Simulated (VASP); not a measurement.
# CuTe (F-43m) in VASP: elastic constants with PBEsol

Aim: the elastic constants of CuTe with PBEsol.

Everything below comes from runs of VASP 6.6.1. Logs are shortened: lines on timing, memory, paths and dates and some standing lists are left out, and cuts for length are marked.

### 1 The structure

The structure is cubic, space group F-43m (No. 216). The conventional cell has a = 5.785 Å, b = 5.785 Å, c = 5.785 Å, α = 90.00°, β = 90.00°, γ = 90.00°. Cu (site symmetry -43m) has 4 Te at 2.50 Å as nearest neighbours. Te (site symmetry -43m) has 4 Cu at 2.50 Å as nearest neighbours.

The cell comes from a database or a generator and needn't be the stable form of this composition.

### 2 Elastic constants, PBEsol, collinear spin, typed start

INCAR

```
PREC = Accurate
ENCUT = 600
EDIFF = 1E-8
ISMEAR = 0
SIGMA = 0.05
LREAL = False
LASPH = True
NELM = 150
ALGO = Normal
ISIF = 3
LWAVE = False
LCHARG = False
ISPIN = 2
MAGMOM = 0.05 0
LORBIT = 11
LMAXMIX = 4
GGA = PS
IBRION = 6
NFREE = 2
POTIM = 0.015
NSW = 1
```

KPOINTS

```
regular mesh
0
Gamma
  8 8 8
```

POSCAR

```
CuTe
1.0
    0.0000000000      2.8923040508      2.8923040508
    2.8923040508      0.0000000000      2.8923040508
    2.8923040508      2.8923040508      0.0000000000
Cu Te
1 1
Direct
    0.0000000000      0.0000000000      0.0000000000
    0.2500000000      0.2500000000      0.2500000000
```

Potentials or basis: VASP PAW PBE potentials, release 64 (Cu, Te).

Launch:

```bash
> cat potpaw_PBE.64/Cu/POTCAR potpaw_PBE.64/Te/POTCAR > POTCAR
> mpirun -np 1 vasp_std > vasp.out
```

OUTCAR:

```text
PREC = Accurate
   ENCUT = 600
   EDIFF = 1E-8
   ISMEAR = 0
   LREAL = False
   LASPH = True
   NELM = 150
   ISIF = 3
   ISPIN = 2
   LORBIT = 11
   GGA = PS
   IBRION = 6
   NFREE = 2
   POTIM = 0.015
   NSW = 1

 ion  position               nearest neighbor table
   1  0.000  0.000  0.000-   2 2.50   2 2.50   2 2.50   2 2.50
   2  0.250  0.250  0.250-   1 2.50   1 2.50   1 2.50   1 2.50

  LATTYP: Found a face centered cubic cell.
 ALAT       =     5.7846081016

  Lattice vectors:

 A1 = (   0.0000000000,   2.8923040508,   2.8923040508)
 A2 = (   2.8923040508,   0.0000000000,   2.8923040508)
 A3 = (   2.8923040508,   2.8923040508,   0.0000000000)

Analysis of symmetry for initial positions (statically):
=====================================================================
 Subroutine PRICEL returns:
 Original cell was already a primitive cell.

 Routine SETGRP: Setting up the symmetry group for a
 face centered cubic supercell.

 Subroutine GETGRP returns: Found 24 space group operations
 (whereof 24 operations were pure point group operations)
 out of a pool of 48 trial point group operations.

The static configuration has the point symmetry T_d .

Analysis of symmetry for dynamics (positions and initial velocities):
=====================================================================
 Subroutine PRICEL returns:
 Original cell was already a primitive cell.

 Routine SETGRP: Setting up the symmetry group for a
 face centered cubic supercell.

 Subroutine GETGRP returns: Found 24 space group operations
 (whereof 24 operations were pure point group operations)
 out of a pool of 48 trial point group operations.

The dynamic configuration has the point symmetry T_d .

Analysis of structural, dynamic, and magnetic symmetry:
=====================================================================
 Subroutine PRICEL returns:
 Original cell was already a primitive cell.

 Routine SETGRP: Setting up the symmetry group for a
 face centered cubic supercell.

 Subroutine GETGRP returns: Found 24 space group operations
 (whereof 24 operations were pure point group operations)
 out of a pool of 48 trial point group operations.

The overall configuration has the point symmetry T_d .

 Subroutine INISYM returns: Found 24 space group operations
 (whereof 24 operations are pure point group operations),
 and found     1 'primitive' translations

----------------------------------------------------------------------------------------

                                     Primitive cell

  volume of cell :      48.3907

  direct lattice vectors                    reciprocal lattice vectors
     0.000000000  2.892304051  2.892304051    -0.172872558  0.172872558  0.172872558
     2.892304051  0.000000000  2.892304051     0.172872558 -0.172872558  0.172872558
     2.892304051  2.892304051  0.000000000     0.172872558  0.172872558 -0.172872558

  length of vectors
     4.090335615  4.090335615  4.090335615     0.299424054  0.299424054  0.299424054

  position of ions in fractional coordinates (direct lattice)
     0.000000000  0.000000000  0.000000000
     0.250000000  0.250000000  0.250000000

  ion indices of the primitive-cell ions
   primitive index   ion index
                 1           1
                 2           2

----------------------------------------------------------------------------------------

 KPOINTS: regular mesh

Automatic generation of k-mesh.
 Grid dimensions read from file:
 generate k-points for:    8    8    8

 Generating k-lattice:

[... 123 lines left out ...]
  in kB        1.8630947      1.8630947      1.8630947      0.0000000      0.0000000      0.0000000
  external PRESSURE =       1.8630947 kB  Pullay stress =       0.0000000 kB
[... 93 lines left out ...]
  FREE ENERGIE OF THE ION-ELECTRON SYSTEM (eV)
  ---------------------------------------------------
  free  energy   TOTEN  =        -7.8078419930 eV

  energy  without entropy=       -7.8058919419  energy(sigma->0) =       -7.80686697

[... ionic steps 4 to 14 ...]

--------------------------------------- Ionic step       15  -------------------------------------------

 number of electron      17.0000003 magnetization       0.0000006

 number of electron      17.0000003 magnetization      -0.0000004
[... 73 lines left out ...]
 number of electron      17.0000007 magnetization       0.0000001

 number of electron      17.0000007 magnetization      -0.0000000

 Free energy of the ion-electron system (eV)
  ---------------------------------------------------
  ext. energy  EPLUGINS =         0.00000000
  ---------------------------------------------------
  free energy    TOTEN  =        -7.81019110 eV

  energy without entropy =       -7.80775663  energy(sigma->0) =       -7.80897387

 E-fermi :   5.0567     XC(G=0):  -9.8434

 val. band max:        5.0455029874   @ k =   0.2500  -0.1250  -0.1250
 cond. band min:       5.0581742050   @ k =   0.1250   0.0000   0.3750
 fundamental gap:      0.0126712176
 Fermi energy:         5.0567185926

 spin component 1

 k-point     1 :       0.0000    0.0000    0.0000
  band No.  band energies     occupation
      1      -7.1510      1.00000
      2       1.3987      1.00000
      3       1.4146      1.00000
      4       1.4315      1.00000
      5       2.3725      1.00000
      6       2.3729      1.00000
      7       6.5436      0.00000
      8       6.5466      0.00000
      9       6.5487      0.00000
     10       8.4452      0.00000
     11      10.6649      0.00000
     12      10.6772      0.00000
[... 333 lines left out ...]
      1      -5.8244      1.00000
      2       0.2701      1.00000
      3       1.2814      1.00000
      4       1.6614      1.00000
      5       2.2980      1.00000
      6       2.3861      1.00000
      7       2.5622      1.00000
      8       3.7464      1.00000
      9       4.5471      1.00000
     10      10.1990      0.00000
     11      10.4894      0.00000
     12      12.8597      0.00000

 [... further k-points ...]

 spin component 2

 k-point     1 :       0.0000    0.0000    0.0000
  band No.  band energies     occupation
      1      -7.1510      1.00000
      2       1.3987      1.00000
      3       1.4146      1.00000
      4       1.4315      1.00000
      5       2.3725      1.00000
      6       2.3729      1.00000
      7       6.5436      0.00000
      8       6.5466      0.00000
      9       6.5487      0.00000
     10       8.4452      0.00000
     11      10.6648      0.00000
     12      10.6770      0.00000
[... 374 lines left out ...]
  FREE ENERGIE OF THE ION-ELECTRON SYSTEM (eV)
  ---------------------------------------------------
  free  energy   TOTEN  =        -7.8101911043 eV

  energy  without entropy=       -7.8077566301  energy(sigma->0) =       -7.80897387

 INTERNAL STRAIN TENSORS FROM STRAINED CELLS
 ============================================

 INTERNAL STRAIN TENSOR FOR ION    1 for displacements in x,y,z  (eV/Angst):
          X           Y           Z          XY          YZ          ZX
  --------------------------------------------------------------------------------
  x     0.00000    -0.00000     0.00000    -0.00000     8.23879     0.00000
  y    -0.00000    -0.00000     0.00000     0.00000    -0.00000     8.23951
  z    -0.00000    -0.00000    -0.00000     8.23903    -0.00000     0.00000

 INTERNAL STRAIN TENSORS FROM DISPLACED ATOMS
 ============================================

 INTERNAL STRAIN TENSOR FOR ION    1 for displacements in x,y,z  (eV/Angst):
          X           Y           Z          XY          YZ          ZX
  --------------------------------------------------------------------------------
  x     0.00000    -0.00000    -0.00000     0.00000     8.18055    -0.00000
  y    -0.00000     0.00000    -0.00000    -0.00000     0.00000     8.18055
  z    -0.00000    -0.00000     0.00000     8.18055     0.00000     0.00000

 INTERNAL STRAIN TENSOR FOR ION    2 for displacements in x,y,z  (eV/Angst):
          X           Y           Z          XY          YZ          ZX
  --------------------------------------------------------------------------------
  x    -0.00000    -0.00000    -0.00000    -0.00000    -8.18135     0.00000
  y    -0.00000    -0.00000    -0.00000    -0.00000    -0.00000    -8.18135
  z    -0.00000    -0.00000    -0.00000    -8.18135     0.00000     0.00000

 Eigenvectors and eigenvalues of the dynamical matrix
 ----------------------------------------------------

   1 f  =    5.495472 THz    34.529070 2PiTHz  183.309219 cm-1    22.727436 meV
             X         Y         Z           dx          dy          dz
      0.000000  0.000000  0.000000     0.000000    0.817373    0.000000
      1.446152  1.446152  1.446152     0.000000   -0.576108    0.000000
[... 21 lines left out ...]
   6 f/i=    0.003190 THz     0.020042 2PiTHz    0.106400 cm-1     0.013192 meV
             X         Y         Z           dx          dy          dz
      0.000000  0.000000  0.000000     0.000000    0.000000   -0.576108
      1.446152  1.446152  1.446152     0.000000    0.000000   -0.817373

--------------------------------------------------------------------------------------------------------

 ELASTIC MODULI CONTR FROM IONIC RELAXATION (kBar)
 Direction    XX          YY          ZZ          XY          YZ          ZX
 --------------------------------------------------------------------------------
 XX          -0.0000     -0.0000     -0.0000     -0.0000     -0.0000     -0.0000
 YY          -0.0000     -0.0000     -0.0000     -0.0000     -0.0000     -0.0000
 ZZ          -0.0000     -0.0000     -0.0000     -0.0000     -0.0000     -0.0000
 XY          -0.0000     -0.0000     -0.0000   -422.9149      0.0000      0.0000
 YZ          -0.0000     -0.0000     -0.0000      0.0000   -422.9149     -0.0000
 ZX          -0.0000     -0.0000     -0.0000      0.0000     -0.0000   -422.9149
 --------------------------------------------------------------------------------

 TOTAL ELASTIC MODULI (kBar)
 Direction    XX          YY          ZZ          XY          YZ          ZX
 --------------------------------------------------------------------------------
 XX         640.2134    680.6078    680.6078     -0.0000     -0.0000     -0.0000
 YY         680.6078    640.2134    680.6078     -0.0000     -0.0000     -0.0000
 ZZ         680.6078    680.6078    640.2134     -0.0000     -0.0000     -0.0000
 XY          -0.0000     -0.0000     -0.0000      8.4069      0.0000      0.0000
 YZ          -0.0000     -0.0000     -0.0000      0.0000      8.4069     -0.0000
 ZX          -0.0000     -0.0000     -0.0000      0.0000     -0.0000      8.4069
 --------------------------------------------------------------------------------

 total charge

# of ion       s       p       d       tot
------------------------------------------
    1        0.453   0.394   9.176  10.023
    2        1.360   1.987   0.060   3.407
--------------------------------------------------
tot          1.813   2.381   9.235  13.429

 magnetization (x)

# of ion       s       p       d       tot
------------------------------------------
    1        0.000  -0.000  -0.000  -0.000
    2       -0.000  -0.000   0.000  -0.000
--------------------------------------------------
tot         -0.000  -0.000  -0.000  -0.000
```

Run time: 35 min. Hardware: 1 thread of Intel Xeon Platinum 8488C (Sapphire Rapids), shared host; peak memory 0.5 GiB.

Results:

| Quantity | Value |
| --- | --- |
| Net moment | 0.00 μB per cell |
| Valence electrons inside the program's atomic spheres | Cu 10.02; Te 3.41 |
| Elastic constants C11, C12, C44 | 64, 68, 1 GPa |
| Voigt bulk modulus | 67 GPa |
| Highest phonon frequency at Γ, LO-TO splitting left out | 183 cm⁻¹ |

Phonon frequencies in cm⁻¹ (negative: imaginary):
```
              q point        frequencies
(0.000, 0.000, 0.000)  0 0 0 183 183 183
```

Elastic tensor in Voigt notation (GPa, in the Cartesian axes of the cell as first typed):
```
64 68 68  0  0  0
68 64 68  0  0  0
68 68 64  0  0  0
 0  0  0  1  0  0
 0  0  0  0  1  0
 0  0  0  0  0  1
```

Clamped-ion elastic tensor (GPa):
```
64 68 68  0  0  0
68 64 68  0  0  0
68 68 64  0  0  0
 0  0  0 43  0  0
 0  0  0  0 43  0
 0  0  0  0  0 43
```

Caveat: the elastic tensor has a negative eigenvalue, so either the cell is unstable as it stands or the mesh is too thin; the PAW data sets were made with another functional, which shifts forces and pressure a little. The run has no spin-orbit coupling, so splittings on Te are missing.
